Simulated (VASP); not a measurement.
Level of theory: rev-vdW-DF2, VASP's PBE PAW potentials (set 64) (plane waves; VASP).

VASP input:

File KPOINTS:
```
k-points along high-symmetry lines
10
Line-mode
Reciprocal
  0.000000   0.000000   0.000000 ! GAMMA
  0.000000   0.500000   0.000000 ! M

  0.000000   0.500000   0.000000 ! M
 -0.333333   0.666667   0.000000 ! K

 -0.333333   0.666667   0.000000 ! K
  0.000000   0.000000   0.000000 ! GAMMA

  0.000000   0.000000   0.000000 ! GAMMA
  0.000000   0.000000   0.500000 ! A

  0.000000   0.000000   0.500000 ! A
  0.000000   0.500000   0.500000 ! L

  0.000000   0.500000   0.500000 ! L
 -0.333333   0.666667   0.500000 ! H

 -0.333333   0.666667   0.500000 ! H
  0.000000   0.000000   0.500000 ! A

  0.000000   0.500000   0.500000 ! L
  0.000000   0.500000   0.000000 ! M

 -0.333333   0.666667   0.500000 ! H
 -0.333333   0.666667   0.000000 ! K
```

### POSCAR
```
AlB2
1.0
  1.5014149870  -2.6005265787   0.0000000000
  1.5014149870   2.6005265787   0.0000000000
  0.0000000000   0.0000000000   3.2890973295
Al B
1 2
Cart
  1.5014149870   2.6005265787   0.0000000000
  1.5014149870   0.8668439266   1.6445486648
  1.5014149870  -0.8668439266   1.6445486648
```

**INCAR**
```
AGGAC  =  0.0
ALGO  =  Normal
EDIFF  =  1E-7
ENCUT  =  520
GGA  =  MK
ICHARG  =  11
ISMEAR  =  0
LASPH  =  T
LCHARG  =  F
LORBIT  =  11
LREAL  =  F
LUSE_VDW  =  T
LWAVE  =  F
NELM  =  100
PARAM1  =  0.1234568
PARAM2  =  0.7114
PREC  =  Accurate
SIGMA  =  0.05
SYSTEM  =  AlB2
ZAB_VDW  =  -1.8867
```

POTCAR, in this order: Al B (PBE.64 set). Program: vasp_std. Read from the step before: CHGCAR.

Output of the run:

**OUTCAR**
```
 ion  position               nearest neighbor table
   1  0.000  0.000  0.000-   2 2.39   3 2.39   2 2.39   3 2.39   3 2.39   3 2.39   2 2.39   2 2.39
                             3 2.39   3 2.39   2 2.39   2 2.39
   2  0.333  0.667  0.500-   3 1.73   3 1.73   3 1.73   1 2.39   1 2.39   1 2.39   1 2.39   1 2.39
                             1 2.39
   3  0.667  0.333  0.500-   2 1.73   2 1.73   2 1.73   1 2.39   1 2.39   1 2.39   1 2.39   1 2.39
                             1 2.39
  LATTYP: Found a hexagonal cell.
 ALAT       =     3.0028295739
 C/A-ratio  =     1.0953326683
 Subroutine PRICEL returns:
 Original cell was already a primitive cell.
 Subroutine GETGRP returns: Found 24 space group operations
The static configuration has the point symmetry D_6h.
The dynamic configuration has the point symmetry D_6h.
 Subroutine INISYM returns: Found 24 space group operations
   k-points           NKPTS =     90   k-points in BZ     NKDIM =     90   number of bands    NBANDS=      8
   number of dos      NEDOS =    301   number of ions     NIONS =      3
   total plane-waves  NPLWV =  13824
   dimension x,y,z NGX =    24 NGY =   24 NGZ =   24
   dimension x,y,z NGXF=    48 NGYF=   48 NGZF=   48
   ions per type =               1   2
   PREC   = accura    normal or accurate (medium, high low for compatibility)
   ISTART =      0    job   : 0-new  1-cont  2-samecut
   ICHARG =     11    charge: 1-file 2-atom 10-const
   ISPIN  =      1    spin polarized calculation?
   LNONCOLLINEAR =      F non collinear calculations
   LSORBIT =      F    spin-orbit coupling
   INIWAV =      1    electr: 0-lowe 1-rand  2-diag
   ENCUT  =  520.0 eV  38.22 Ry    6.18 a.u.   5.58  5.58  6.12*2*pi/ulx,y,z
   NELM   =    100;   NELMIN=  2; NELMDL= -5     # of ELM steps
   EDIFF  = 0.1E-06   stopping-criterion for ELM
   LREAL  =      F    real-space projection
   NLSPLINE    = F    spline interpolate recip. space projectors
   LMAXMIX     =    2 max onsite mixed and CHGCAR
   VOSKOWN=      0    Vosko Wilk Nusair interpolation
   EDIFFG = 0.1E-05   stopping-criterion for IOM
   NSW    =      0    number of steps for IOM
   NBLOCK =      1;   KBLOCK =      1    inner block; outer block
   IBRION =     -1    ionic relax: 0-MD 1-quasi-New 2-CG
   NFREE  =      0    steps in history (QN), initial steepest desc. (CG)
   ISIF   =      2    stress and relaxation
   ISYM   =      2    0-nonsym 1-usesym 2-fastsym
   TEIN   =    0.0    initial temperature
   TEBEG  =    0.0;   TEEND  =   0.0 temperature during run
   SMASS  =  -3.00    Nose mass-parameter (am)
   PSTRESS=    0.0 pullay stress
   NELECT =       9.0000    total number of electrons
   EFERMI =   0.00;   METHOD = LEGACY
   ISMEAR =     0;   SIGMA  =   0.05  broadening in eV -4-tet -1-fermi 0-gaus
   IALGO  =     38    algorithm
   LDIAG  =      T    sub-space diagonalisation (order eigenvalues)
   IMIX   =      4    mixing-type and parameters
     AMIX     =   0.40;   BMIX     =  1.00
     AMIX_MAG =   1.60;   BMIX_MAG =  1.00
     AMIN     =   0.10
   GGA     = MK    functional components
   VOSKOWN =     0    Vosko Wilk Nusair interpolation
   LHFCALC =     F    Hartree Fock is set to
   LHFONE  =     F    Hartree Fock one center treatment
   AEXX    =    0.0000 exact exchange contribution
   LUSE_VDW   =     T    switch on vdW DFT
   IVDW    =     0    specifies the selected vdW correction
   LEPSILON=     F    determine dielectric tensor
   LRPA    =     F    only Hartree local field effects (RPA)
  energy-cutoff  :      520.00
  volume of cell :       25.68
      direct lattice vectors                 reciprocal lattice vectors
     1.501414987 -2.600526579  0.000000000     0.333019188 -0.192268752  0.000000000
     1.501414987  2.600526579  0.000000000     0.333019188  0.192268752  0.000000000
     0.000000000  0.000000000  3.289097330     0.000000000  0.000000000  0.304034785
 k-point     1 :   0.0000 0.0000 0.0000  plane waves:     697
 k-point     2 :   0.0000 0.0556 0.0000  plane waves:     705
 k-point     3 :   0.0000 0.1111 0.0000  plane waves:     703
 k-point     4 :   0.0000 0.1667 0.0000  plane waves:     708
...
```

**OSZICAR**
```
       N       E                     dE             d eps       ncg     rms          rms(c)
DAV:   1     0.885385843655E+01    0.88539E+01   -0.38102E+03  1456   0.865E+02
DAV:   2    -0.136708616395E+02   -0.22525E+02   -0.21257E+02  2000   0.116E+02
DAV:   3    -0.139924147669E+02   -0.32155E+00   -0.30785E+00  1952   0.158E+01
DAV:   4    -0.139933701384E+02   -0.95537E-03   -0.95537E-03  2168   0.759E-01
DAV:   5    -0.139933736561E+02   -0.35177E-05   -0.35181E-05  1976   0.350E-02
DAV:   6    -0.139933736994E+02   -0.43245E-07   -0.42777E-07  2184   0.331E-03
   1 F= -.13993374E+02 E0= -.13992836E+02  d E =-.107449E-02
```

OUTCAR:
```
 val. band max:        9.4306735099   @ k =   0.0000   0.1111   0.0000

 cond. band min:       9.5078203796   @ k =  -0.2593   0.5185   0.5000



 k-point     1 :       0.0000    0.0000    0.0000
  band No.  band energies     occupation
      1      -5.7255      2.00000
      2       4.7333      2.00000
      3       8.3971      2.00000
      4       8.3971      2.00000
      5       9.2311      2.00000
      6      13.4410      0.00000
      7      13.4410      0.00000
      8      17.0207      0.00000

 k-point     2 :       0.0000    0.0556    0.0000
  band No.  band energies     occupation
      1      -5.6677      2.00000
      2       4.7925      2.00000
      3       8.0598      2.00000
      4       8.2162      2.00000
      5       9.2791      2.00000
      6      13.3998      0.00000
      7      13.7332      0.00000
      8      17.1136      0.00000

 k-point     3 :       0.0000    0.1111    0.0000
  band No.  band energies     occupation
      1      -5.4946      2.00000
      2       4.9697      2.00000
      3       7.1866      2.00000
      4       7.7747      2.00000
      5       9.4307      1.93491
      6      13.2405      0.00000
      7      14.5054      0.00000
      8      17.3469      0.00000

 k-point     4 :       0.0000    0.1667    0.0000
  band No.  band energies     occupation
      1      -5.2068      2.00000
      2       5.2637      2.00000
      3       6.0266      2.00000
      4       7.2379      2.00000
      5       9.6849      0.00000
      6      12.9713      0.00000
      7      15.5795      0.00000
      8      17.3879      0.00000

 k-point     5 :       0.0000    0.2222    0.0000
  band No.  band energies     occupation
      1      -4.8053      2.00000
      2       4.7538      2.00000
      3       5.6722      2.00000
      4       6.7107      2.00000
      5      10.0346      0.00000
      6      12.6630      0.00000
      7      16.1842      0.00000
      8      16.8207      0.00000
...
```

The density is held fixed in this step, so its total energy and stress have no physical meaning.

The compound is AlB2 in the AlB2 type structure. It was relaxed first. The electron count is odd and the run is not spin-polarised, which forces a metal.
